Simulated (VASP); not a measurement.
VASP runs on YB₂ (space group P6/mmm) share one base input (PBEsol GGA, plane waves, VASP's PBE PAW potentials (set 64)) and change the settings named in each case.

File POSCAR:
```
YB2
1
    3.3008400000     0.0000000000     0.0000000000
   -1.6504200000     2.8586110000     0.0000000000
    0.0000000000     0.0000000000     3.8625000000
Y B
1 2
Direct
  0.0000000000   0.0000000000   0.0000000000
  0.3333330000   0.6666670000   0.5000000000
  0.6666670000   0.3333330000   0.5000000000
```

KPOINTS:
```
kpoints
0
gamma
 8 8 6
```

**INCAR**
```
# general
SYSTEM  = YB2
PREC    = Accurate
ENCUT   = 400   # plane-wave cut-off (eV)
LREAL   = .FALSE.   # projection in real space or not
LASPH   = .TRUE.

# electronic loop
EDIFF   = 1E-6   # SCF stop (eV)
NELM    = 100   # most electronic steps
ALGO    = Normal
LMAXMIX = 4   # l cut-off of mixed one-centre charges

# smearing
ISMEAR  = -1
SIGMA   = 0.1

# functional
GGA     = PS   # PBEsol

# ions
ISIF    = 2   # forces and stress, cell fixed

# output
LWAVE   = .FALSE.
LCHARG  = .FALSE.
```

POTCAR, in this order: Y_sv B (PBE.64 set). Program: vasp_std.

| change | E(σ→0) (eV/atom) | pressure (GPa) | −TS (eV) |
|---|---|---|---|
| base run | -7.5956 | -4.51 | -0.0299 |
| GGA removed, POTCAR Y_sv B (LDA.64 set) | -7.9193 | -8.12 | -0.0302 |
| GGA_COMPAT = .FALSE., LNONCOLLINEAR = .TRUE., LSORBIT = .TRUE., MAGMOM = 0.0 0.0 0.0 0.0 0.0 0.0 0.0 0.0 0.0, program vasp_ncl | -7.6116 | -4.55 | -0.0299 |
| KPOINTS 3×3×2 Γ-centred mesh | -7.5005 | -6.12 | -0.0913 |
 Energies of different potentials or functionals have different zeros.  At 400 eV the pressure can carry a Pulay error.

Left out are runs that ran out of time, are held back, or changed the cell or the kind of run, fixed moments of cells without a moment, rows past the twelfth, gaps on odd meshes, pressures of charged cells and columns that move by less than the noise.

The structure comes from a computed database's YB2 entry (P6/mmm); how it stands against other phases isn't given here. The cell was not relaxed at this level.
